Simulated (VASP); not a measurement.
Calculation: PBE GGA with D3 dispersion (Becke-Johnson damping), VASP's PBE PAW potentials (set 64) (plane waves; VASP).

VASP ran on this input.

KPOINTS_OPT:
```
k-points along high-symmetry lines
15
Line-mode
Reciprocal
  0.000000   0.000000   0.000000 ! GAMMA
  0.500000   0.000000   0.000000 ! M

  0.500000   0.000000   0.000000 ! M
  0.333333   0.333333   0.000000 ! K

  0.333333   0.333333   0.000000 ! K
  0.000000   0.000000   0.000000 ! GAMMA
```

File KPOINTS:
```
Automatic mesh
0
Gamma
12 12 1
0 0 0
```

POSCAR:
```
MoTe2 bilayer
3.5039640
  1.0000000290   0.0000000000   0.0000000000
 -0.5000000145   0.8660254363   0.0000000000
  0.0000000000   0.0000000000   7.6557678727
Te Mo
4 2
Cartesian
 -0.0000005000   0.5773505796   3.3728207593
 -0.0000005000   0.5773505796   2.3356782969
  0.5000005145   0.2886748568   5.3200895758
  0.5000005145   0.2886748568   4.2829471134
  0.5000005145   0.2886748568   2.8540902858
 -0.0000005000   0.5773505796   4.8016775869
```

### INCAR
```
# general
SYSTEM  = MoTe2 bilayer
PREC    = Accurate
ENCUT   = 400
LREAL   = .FALSE.
LASPH   = .TRUE.
ISYM    = 0

# electronic loop
EDIFF   = 1E-6
NELM    = 100
ALGO    = Normal
LMAXMIX = 4

# smearing
ISMEAR  = 0
SIGMA   = 0.05

# functional
GGA     = PE
IVDW    = 12

# ions
ISIF    = 2

# output
LWAVE   = .FALSE.
LCHARG  = .FALSE.
LORBIT  = 11
LVHAR   = .TRUE.

# other
LDIPOL  = .TRUE.
IDIPOL  = 3
DIPOL   = 0.5 0.5 0.5
EFIELD  = 0.2
```

POTCAR, in this order: Te Mo_sv (PBE.64 set). Program: vasp_std.

Output of the run:

OSZICAR:
```
       N       E                     dE             d eps       ncg     rms          rms(c)
DAV:   1     0.339343031761E+03    0.33934E+03   -0.23661E+04  5980   0.113E+03
DAV:   2    -0.127066223388E+02   -0.35205E+03   -0.34528E+03  5850   0.280E+02
DAV:   3    -0.362535837527E+02   -0.23547E+02   -0.23044E+02  5676   0.634E+01
DAV:   4    -0.374142471061E+02   -0.11607E+01   -0.11529E+01  6797   0.130E+01
DAV:   5    -0.374356043772E+02   -0.21357E-01   -0.21337E-01  6296   0.204E+00    0.219E+01
DAV:   6    -0.364082226050E+02    0.10274E+01   -0.10483E+01  6086   0.180E+01    0.109E+01
DAV:   7    -0.363550513544E+02    0.53171E-01   -0.86033E+00  6082   0.139E+01    0.602E+00
DAV:   8    -0.359773680051E+02    0.37768E+00   -0.29697E+00  6241   0.810E+00    0.198E+00
DAV:   9    -0.359815597906E+02   -0.41918E-02   -0.39558E-01  5559   0.308E+00    0.171E+00
DAV:  10    -0.359801138467E+02    0.14459E-02   -0.37151E-02  5749   0.854E-01    0.118E+00
DAV:  11    -0.359769977511E+02    0.31161E-02   -0.17246E-02  5978   0.659E-01    0.752E-01
DAV:  12    -0.359773073273E+02   -0.30958E-03   -0.11239E-02  6568   0.906E-01    0.498E-01
DAV:  13    -0.359759778119E+02    0.13295E-02   -0.76299E-03  6164   0.533E-01    0.197E-01
DAV:  14    -0.359760337769E+02   -0.55965E-04   -0.10404E-03  5676   0.138E-01    0.216E-01
DAV:  15    -0.359760471139E+02   -0.13337E-04   -0.67939E-05  5942   0.305E-02    0.232E-01
DAV:  16    -0.359760433953E+02    0.37186E-05   -0.10376E-05  5078   0.195E-02    0.213E-01
DAV:  17    -0.359760114643E+02    0.31931E-04   -0.29904E-04  5417   0.668E-02    0.106E-01
DAV:  18    -0.359760195347E+02   -0.80705E-05   -0.43846E-05  5218   0.287E-02    0.815E-02
DAV:  19    -0.359760236593E+02   -0.41246E-05   -0.57650E-06  5426   0.101E-02    0.708E-02
DAV:  20    -0.359760442721E+02   -0.20613E-04   -0.21421E-05  5223   0.228E-02    0.373E-02
DAV:  21    -0.359761460241E+02   -0.10175E-03   -0.19674E-04  5619   0.543E-02    0.761E-02
DAV:  22    -0.359761421588E+02    0.38653E-05   -0.13366E-05  4591   0.160E-02    0.719E-02
DAV:  23    -0.359761430495E+02   -0.89064E-06   -0.68050E-07  3680   0.381E-03
   1 F= -.38826982E+02 E0= -.38826982E+02  d E =-.108410E-19
       N       E                     dE             ncg
```

File OUTCAR:
```
------------------------ aborting loop because EDIFF is reached ----------------------------------------
 Edisp (eV)   -2.85084
  FORCE on cell =-STRESS in cart. coord.  units (eV):
  Direction    XX          YY          ZZ          XY          YZ          ZX
  --------------------------------------------------------------------------------------
  Total      -0.32851    -0.32872    -0.13523     0.00009     0.00006     0.00006
  in kB      -1.84525    -1.84644    -0.75962     0.00049     0.00031     0.00036
  external pressure =       -1.48 kB  Pullay stress =        0.00 kB
  volume of cell :      285.23
      direct lattice vectors                 reciprocal lattice vectors
     3.503964101  0.000000000  0.000000000     0.285391052  0.164770599  0.000000000
    -1.751982051  3.034521952  0.000000000     0.000000000  0.329541198  0.000000000
     0.000000000  0.000000000 26.825535018     0.000000000  0.000000000  0.037277914
 POSITION                                       TOTAL-FORCE (eV/Angst)
 -----------------------------------------------------------------------------------
     -0.00000      2.02302     11.81824         0.000026     -0.000013     -0.026162
     -0.00000      2.02302      8.18413         0.000024     -0.000016     -0.009343
      1.75198      1.01151     18.64140        -0.000025      0.000016     -0.022757
      1.75198      1.01151     15.00729        -0.000025      0.000016     -0.004111
      1.75198      1.01151     10.00063        -0.000050      0.000025      0.018335
     -0.00000      2.02302     16.82491         0.000050     -0.000029      0.044037
 -----------------------------------------------------------------------------------
    total drift:                                0.000005     -0.000002      0.000113
  FREE ENERGIE OF THE ION-ELECTRON SYSTEM (eV)
  ---------------------------------------------------
  free  energy   TOTEN  =       -38.8269819211 eV

  energy  without entropy=      -38.8269819211  energy(sigma->0) =      -38.82698192

 total charge

# of ion       s       p       d       tot
------------------------------------------
    1        1.386   1.978   0.066   3.430
    2        1.385   1.979   0.062   3.426
    3        1.383   1.985   0.062   3.430
    4        1.388   1.974   0.066   3.428
    5        2.254   6.148   3.988  12.389
    6        2.254   6.148   3.988  12.390
--------------------------------------------------
tot         10.050  20.211   8.232  38.493
```
(Selected blocks of OUTCAR.)

The cell holds a wide vacuum, so values per volume refer to the whole cell. The sign of EFIELD follows VASP, where electrons move along the field's direction.

The cell is a sheet with vacuum, built from a generated structure.
